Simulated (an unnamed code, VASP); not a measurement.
**Cross-check of SnI2 between VASP and the unnamed code**

One calculation is typed for both programs; each brings its own data sets. How far apart do they land? The cell is generated by rule, not measured, and may not be a known phase. The cell is taken from a series of runs on this material, whose earlier steps may have relaxed, scaled, displaced or heated it; both programs get it as it stands.

Calculated with the unnamed code; plane waves, with VASP 6.6.1 beside it; r2SCAN.

The structure was built from a prototype and need not be the compound's stable phase.

## 1. The structure

Symmetry: Pmmn, No. 59, orthorhombic system. Conventional cell: a = 4.437 Å, b = 8.146 Å, c = 7.508 Å, α = 90.00°, β = 90.00°, γ = 90.00°. Nearest to Sn lie 6 I at 3.19 to 3.24 Å. Nearest to I lie 3 Sn at 3.19 to 3.24 Å. Farther neighbours and most contacts between anions are not listed.

As a file:

```xyz
6
Lattice="4.4368 0.0000 0.0000 0.0000 8.1457 0.0000 0.0000 0.0000 7.5079" Properties=species:S:1:pos:R:3 pbc="T T T"
Sn    2.2184    0.0000    4.3797
Sn    0.0000    4.0729    3.1282
I     2.2184    6.1076    1.9223
I     0.0000    2.0348    5.5856
I     2.2184    2.0381    1.9223
I     0.0000    6.1109    5.5856
```

## 2. VASP: relaxation of cell and atoms, r2SCAN

The relaxed volume is the usual yardstick between codes: in a stiff, nearly cubic crystal its relative difference is about their pressure difference at one cell divided by the bulk modulus.

Lines of VASP's logs that name or quote its potential files are left out.

File INCAR:

```
SYSTEM = SnI2
PREC = Accurate
ENCUT = 550
EDIFF = 1E-07
NELM = 120
ISMEAR = 0
SIGMA = 0.01
LREAL = .FALSE.
ALGO = Normal
METAGGA = R2SCAN
LASPH = .TRUE.
NBANDS = 34
LORBIT = 11
LWAVE = .FALSE.
LCHARG = .FALSE.
ISIF = 3
IBRION = 2
NSW = 80
EDIFFG = -0.005
GGA_COMPAT = .FALSE.
NELMIN = 4
EFERMI = MIDGAP
LMIXTAU = .TRUE.
KPAR = 2
```

File POSCAR:

```
SnI2
1.0
    4.4368070000      0.0000000000      0.0000000000
    0.0000000000      8.1457050000      0.0000000000
    0.0000000000      0.0000000000      7.5079480000
Sn I
2 4
Direct
    0.4999998873      0.0000000000      0.5833443439
    0.0000000000      0.4999999386      0.4166556561
    0.4999998873      0.7497995569      0.2560406652
    0.0000000000      0.2497994956      0.7439592016
    0.4999998873      0.2502004431      0.2560406652
    0.0000000000      0.7502003817      0.7439592016
```

File KPOINTS:

```
Automatic mesh
0
Gamma
6 4 4
0 0 0
```

The projector-augmented-wave data sets are Sn_d and I (PBE family, release 64).

Run with:

```sh
> mpirun -np 2 vasp_std
```

Numbers of over 12 decimals in the logs are rounded to 6 here.

The program printed:

```text
[banner, memory and clock lines left out]
running    2 mpi-ranks, on    1 nodes
 distrk:  each k-point on    1 cores,    2 groups
 distr:  one band on    1 cores,    1 groups

 POSCAR found type information on POSCAR SnI
 POSCAR found :  2 types and       6 ions
|                                                                             |
|               ----> ADVICE to this user running VASP <----                  |
|                                                                             |
|     You enforced a specific xc type in the INCAR file but a different       |
|     [... a line on the potential file left out ...]
|     I HOPE YOU KNOW WHAT YOU ARE DOING!                                     |
|                                                                             |

 LDA part: xc-table for (None), standard interpolation
 POSCAR, INCAR and KPOINTS ok, starting setup
 FFT: planning ... GRIDC
 FFT: planning ... GRID_SOFT
 FFT: planning ... GRID
 WAVECAR not read
 entering main loop
       N       E                     dE             d eps       ncg     rms          rms(c)
DAV:   1     0.365843547299E+03    0.36584E+03   -0.25392E+04  2488   0.170E+03
DAV:   2    -0.807303495560E+02   -0.44657E+03   -0.43786E+03  2618   0.385E+02
DAV:   3    -0.155528107820E+03   -0.74798E+02   -0.72543E+02  3032   0.160E+02
DAV:   4    -0.159821039300E+03   -0.42929E+01   -0.42687E+01  2692   0.401E+01
DAV:   5    -0.159967721550E+03   -0.14668E+00   -0.14653E+00  3340   0.827E+00    0.575E+00
DAV:   6    -0.155956417292E+03    0.40113E+01   -0.18598E+00  2900   0.143E+01    0.490E+00
DAV:   7    -0.149204964235E+03    0.67515E+01   -0.18254E+00  2448   0.690E+00    0.172E+00
DAV:   8    -0.149633018684E+03   -0.42805E+00   -0.43816E-01  2682   0.386E+00    0.440E-01
DAV:   9    -0.150375369830E+03   -0.74235E+00   -0.32594E-01  2448   0.336E+00    0.778E-01
DAV:  10    -0.150313844801E+03    0.61525E-01   -0.12705E-01  2448   0.245E+00    0.663E-01
DAV:  11    -0.150331939548E+03   -0.18095E-01   -0.47882E-02  2450   0.197E+00    0.446E-01
DAV:  12    -0.150309130317E+03    0.22809E-01   -0.15963E-01  2448   0.274E+00    0.351E-01
DAV:  13    -0.150376018416E+03   -0.66888E-01   -0.46643E-02  2448   0.143E+00    0.187E-01
DAV:  14    -0.150419179737E+03   -0.43161E-01   -0.19110E-02  2448   0.104E+00    0.123E-01
[...]
DAV:  19    -0.150419399169E+03   -0.28441E-03   -0.40963E-05  2448   0.571E-02    0.162E-02
DAV:  20    -0.150419558090E+03   -0.15892E-03   -0.90659E-05  2448   0.817E-02    0.136E-02
DAV:  21    -0.150419560177E+03   -0.20870E-05   -0.12603E-05  2708   0.261E-02    0.130E-02
DAV:  22    -0.150419561735E+03   -0.15571E-05   -0.12756E-06  2454   0.976E-03    0.917E-03
DAV:  23    -0.150419561299E+03    0.43534E-06   -0.45867E-07  2208   0.586E-03    0.679E-03
DAV:  24    -0.150419561796E+03   -0.49645E-06   -0.39938E-07  2160   0.578E-03    0.111E-03
DAV:  25    -0.150419562044E+03   -0.24839E-06   -0.46261E-07  2160   0.468E-03    0.177E-03
DAV:  26    -0.150419562081E+03   -0.37071E-07   -0.21158E-08  1224   0.122E-03
   1 F= -.15041956E+03 E0= -.15041956E+03  d E =-.150420E+03
[...]
2 F= -.15041967E+03 E0= -.15041967E+03  d E =-.109402E-03
[...]
3 F= -.15041993E+03 E0= -.15041993E+03  d E =-.369163E-03
[...]
4 F= -.15042013E+03 E0= -.15042013E+03  d E =-.568767E-03
[...]
5 F= -.15042018E+03 E0= -.15042018E+03  d E =-.506597E-04
[...]
6 F= -.15042019E+03 E0= -.15042019E+03  d E =-.614242E-04
 curvature:  -1.43 expect dE=-0.412E-04 dE for cont linesearch -0.150E-06
 trial: gam= 0.25477 g(F)=  0.108E-04 g(S)=  0.180E-04 ort = 0.387E-05 (trialstep = 0.212E+01)
 search vector abs. value=  0.401E-04
 bond charge predicted
       N       E                     dE             d eps       ncg     rms          rms(c)
DAV:   1    -0.150420443622E+03   -0.25131E-03   -0.14451E-02  2694   0.722E-01    0.101E-01
DAV:   2    -0.150420273751E+03    0.16987E-03   -0.57893E-04  2782   0.214E-01    0.515E-02
DAV:   3    -0.150420223529E+03    0.50223E-04   -0.13767E-04  2838   0.975E-02    0.219E-02
DAV:   4    -0.150420218623E+03    0.49057E-05   -0.42017E-05  2456   0.477E-02    0.836E-03
DAV:   5    -0.150420220044E+03   -0.14211E-05   -0.21425E-05  2448   0.329E-02    0.402E-03
DAV:   6    -0.150420224812E+03   -0.47682E-05   -0.79577E-06  2448   0.210E-02    0.251E-03
DAV:   7    -0.150420225406E+03   -0.59353E-06   -0.79285E-07  2160   0.697E-03    0.774E-04
DAV:   8    -0.150420225177E+03    0.22874E-06   -0.21726E-07  1892   0.377E-03    0.490E-04
DAV:   9    -0.150420225201E+03   -0.24076E-07   -0.64067E-08  1266   0.213E-03
   7 F= -.15042023E+03 E0= -.15042023E+03  d E =-.329288E-04
 trial-energy change:   -0.000033  1 .order   -0.000031   -0.000063    0.000001
 step:   2.0853(harm=  2.0800)  dis= 0.00082  next Energy=  -150.420225 (dE=-0.329E-04)
 reached required accuracy - stopping structural energy minimisation
```

From OUTCAR (step 2):

```text
ion  position               nearest neighbor table
   1  0.500  0.000  0.583-   3 3.19   5 3.19   4 3.24   6 3.24   4 3.24   6 3.24
   2  0.000  0.500  0.417-   4 3.19   6 3.19   5 3.24   3 3.24   5 3.24   3 3.24
   3  0.500  0.750  0.256-   1 3.19   2 3.24   2 3.24
   4  0.000  0.250  0.744-   2 3.19   1 3.24   1 3.24
   5  0.500  0.250  0.256-   1 3.19   2 3.24   2 3.24
   6  0.000  0.750  0.744-   2 3.19   1 3.24   1 3.24

  LATTYP: Found a simple orthorhombic cell.
 ALAT       =     4.4368070000
 B/A-ratio  =     1.6921962123
 C/A-ratio  =     1.8359385477

 Subroutine GETGRP returns: Found  8 space group operations
 (whereof  4 operations were pure point group operations)

The static configuration has the point symmetry C_2v.
 The point group associated with its full space group is D_2h.

 Found     36 irreducible k-points:

   k-points           NKPTS =     36   k-points in BZ     NKDIM =     36   number of bands    NBANDS=     34

   dimension x,y,z NGX =    36 NGY =   64 NGZ =   60
   dimension x,y,z NGXF=    72 NGYF=  128 NGZF=  120

   ENCUT  =  550.0 eV  40.42 Ry    6.36 a.u.   8.48 15.58 14.36*2*pi/ulx,y,z

   NELECT =      56.0000    total number of electrons

 k-points in reciprocal lattice and weights: Automatic mesh
   0.00000000  0.00000000  0.00000000       0.010
   0.16666667  0.00000000  0.00000000       0.021
   0.33333333  0.00000000  0.00000000       0.021
   0.50000000  0.00000000  0.00000000       0.010
   0.00000000  0.25000000  0.00000000       0.021
   0.16666667  0.25000000  0.00000000       0.042
   0.33333333  0.25000000  0.00000000       0.042
   0.50000000  0.25000000  0.00000000       0.021
   0.00000000  0.50000000  0.00000000       0.010
[...]
0.33333333  0.50000000  0.50000000       0.021
   0.50000000  0.50000000  0.50000000       0.010

 average (electrostatic) potential at core
       1-110.2298       2-110.2298       3 -97.9666       4 -97.9666       5 -97.9666
       6 -97.9666

 E-fermi :   2.9275

 k-point     1 :       0.0000    0.0000    0.0000
  band No.  band energies     occupation
    ...
     24       0.8760      2.00000
     25       1.0965      2.00000
     26       1.2628      2.00000
     27       1.2811      2.00000
     28       1.3481      2.00000
     29       3.8431      0.00000
     30       4.8455      0.00000
     31       5.1879      0.00000
     32       5.6216      0.00000
     33       5.8008      0.00000
    ...

 k-point     2 :       0.1667    0.0000    0.0000
  band No.  band energies     occupation
    ...
     24       0.7741      2.00000
     25       1.2549      2.00000
     26       1.3099      2.00000
     27       1.3827      2.00000
     28       1.4315      2.00000
     29       4.2158      0.00000
     30       4.3257      0.00000
     31       5.5252      0.00000
     32       5.5785      0.00000
     33       6.0147      0.00000
    ...

 k-point     3 :       0.3333    0.0000    0.0000
  band No.  band energies     occupation
    ...
     24       0.8806      2.00000
     25       1.0323      2.00000
     26       1.3000      2.00000
     27       1.3374      2.00000
     28       1.4077      2.00000
     29       4.2116      0.00000
     30       4.5962      0.00000
     31       5.2236      0.00000
     32       5.8108      0.00000
     33       5.9410      0.00000
    ...

  Total        0.0055824      0.0206193      0.0011229      0.0000000      0.0000000      0.0000000
  in kB        0.0330749      0.1221662      0.0066529      0.0000000      0.0000000      0.0000000
  external PRESSURE =       0.0539647 kB  Pullay stress =       0.0000000 kB

  energy-cutoff  :      550.00
  volume of cell :      270.42
      direct lattice vectors                 reciprocal lattice vectors
     4.397264583  0.000000000  0.000000000     0.227414107  0.000000000  0.000000000
     0.000000000  8.150051809  0.000000000     0.000000000  0.122698607  0.000000000
     0.000000000  0.000000000  7.545556841     0.000000000  0.000000000  0.132528324

 POSITION                                       TOTAL-FORCE (eV/Angst)
 -----------------------------------------------------------------------------------
      2.19863      0.00000      4.40289        -0.000000      0.000000      0.001205
      0.00000      4.07503      3.14267        -0.000000      0.000000     -0.001205
      2.19863      6.11090      1.92649         0.000000     -0.003937     -0.000706
      0.00000      2.03587      5.61907        -0.000000     -0.003937      0.000706
      2.19863      2.03915      1.92649         0.000000      0.003937     -0.000706
      0.00000      6.11418      5.61907        -0.000000      0.003937      0.000706
 -----------------------------------------------------------------------------------
    total drift:                                0.000631      0.000797      0.000531

  FREE ENERGIE OF THE ION-ELECTRON SYSTEM (eV)
  ---------------------------------------------------
  free  energy   TOTEN  =      -150.4202252013 eV

  energy  without entropy=     -150.4202252013  energy(sigma->0) =     -150.42022520

 reached required accuracy - stopping structural energy minimisation

 total charge
# of ion       s       p       d       tot
------------------------------------------
    1        1.420   0.562   9.972  11.953
    2        1.420   0.562   9.972  11.953
    3        1.516   2.797   0.013   4.326
    4        1.516   2.797   0.013   4.326
    5        1.516   2.797   0.013   4.326
    6        1.516   2.797   0.013   4.326
--------------------------------------------------
tot          8.902  12.311  19.995  41.208

[... 3 further parts left out ...]
```

The run keeps the 8 symmetry operations of its start, so it cannot find a distortion of lower symmetry.

(Part 1 of 2 ends here.)

[Lines on the potential files, build, host, timing and source positions are cut from VASP's logs without a mark.]

[Logs are printed without paths, hosts, clocks, repeated set-up lines and the standing remarks that a program may print on its own settings, such as how far it seeks lower states.]

[Hosts, paths, dates, database ids (printed as entryN), source tags and the programs' standing remarks are cut or masked in the printed files.]

[VASP runs that did not converge can be left out without a line of their own.]
